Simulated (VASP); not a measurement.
Here is a VASP 6.6.1 calculation.

The input INCAR:

```
  PREC = Accurate
  ENCUT = 520
  EDIFF = 1E-6
  ISMEAR = -1
  SIGMA = 0.05
  LREAL = F
  LASPH = T
  NELM = 80
  ALGO = Fast
  ISIF = 2
  LWAVE = F
  LCHARG = F
  GGA = PE
  NBANDS = 62
```

The input KPOINTS:

```
Automatic mesh
0
Gamma
  2 2 1
```

The input POSCAR:

```
Ti4S8N
1.0
    6.8200000000      0.0000000000      0.0000000000
   -3.4100000000      5.9062930000      0.0000000000
    0.0000000000      0.0000000000     14.9000000000
Ti S N
4 8 1
Direct
    0.0045684318      0.0057057786      0.1613557047
    0.0643521096      0.5169740140      0.1609597315
    0.4931529767      0.0409393845      0.1831275168
    0.5456189227      0.5083052940      0.1492953020
    0.2815258074      0.0785941368      0.3028724832
    0.1729847856      0.3271425918      0.0663892617
    0.3723077792      0.6587211302      0.2550134228
    0.1883617387      0.8597440052      0.0786510067
    0.8661995344      0.2012260482      0.2622885906
    0.7319730427      0.3835062026      0.0669127517
    0.8411847021      0.6382345068      0.2567449664
    0.6859912464      0.8668212024      0.0618724832
    0.4107806736      0.2641419923      0.2321543624
```

Potentials or basis: VASP PAW PBE potentials, release 64 (Ti_sv, S, N).

The run is started by

```bash
$ cat potpaw_PBE.64/Ti_sv/POTCAR potpaw_PBE.64/S/POTCAR potpaw_PBE.64/N/POTCAR > POTCAR
$ mpirun -np 1 vasp_std > vasp.out
```

(1) Predict the largest force.

(2) What does it give for the band gap on the k mesh?

Results:

(1) 2.900 eV/Å.

(2) none (metal or under the smearing width).

Caveat: the k mesh is coarse (spacing up to 0.53 Å⁻¹), so the values aren't converged.

Timing: the PBE single point behind this (13 atoms in its input) took 8.3 min of wall time on one MPI rank of Intel Xeon 6975P-C (Granite Rapids). The host was shared, so the time is rough.
